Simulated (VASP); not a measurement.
Input:

```cif
data_Ni3Si
_chemical_formula_sum 'Si1 Ni3'
_space_group_name_H-M_alt 'Pm-3m'
_space_group_IT_number 221
_space_group_name_Hall '-P 4 2 3'
_cell_length_a 3.46350
_cell_length_b 3.46350
_cell_length_c 3.46350
_cell_angle_alpha 90.000
_cell_angle_beta 90.000
_cell_angle_gamma 90.000
loop_
_atom_site_label
_atom_site_type_symbol
_atom_site_symmetry_multiplicity
_atom_site_Wyckoff_symbol
_atom_site_fract_x
_atom_site_fract_y
_atom_site_fract_z
_atom_site_occupancy
Si1 Si 1 a 0.00000 0.00000 0.00000 1
Ni1 Ni 3 c 0.00000 0.50000 0.50000 1
```

All values below come from r2SCAN meta-GGA, VASP's PBE PAW potentials (set 64) (plane waves; VASP 6.6.1). Settings: 480 eV cut-off, 8×8×8 Γ-centred mesh, first-order Methfessel-Paxton smearing of 0.10 eV, potentials Si Ni.

Each relaxation starts from this cell; other phases were not tried. The cell is not relaxed at this level: it is already under a pressure of 0.52 GPa, so the volume changes below are not counted from zero pressure.

Question: The cell is relaxed at 1 GPa. What happens?

Answer: The volume per atom goes from 10.39 to 10.37 Å³ (-0.2 %), and the cell becomes a = b = c = 3.461 Å, α = β = γ = 90.00°, space group Pm-3m.

Question: The cell is relaxed at 5 GPa. What happens?

Answer: The volume per atom goes from 10.39 to 10.20 Å³ (-1.8 %), and the cell becomes a = b = c = 3.4429 Å, α = β = γ = 90.00°, space group Pm-3m.

Failed runs are left out, and for metals the shear rows, which the mesh's noise covers.

The compound is Ni3Si in the L1_2 structure. The run is not spin-polarised, so no magnetic state was tried.
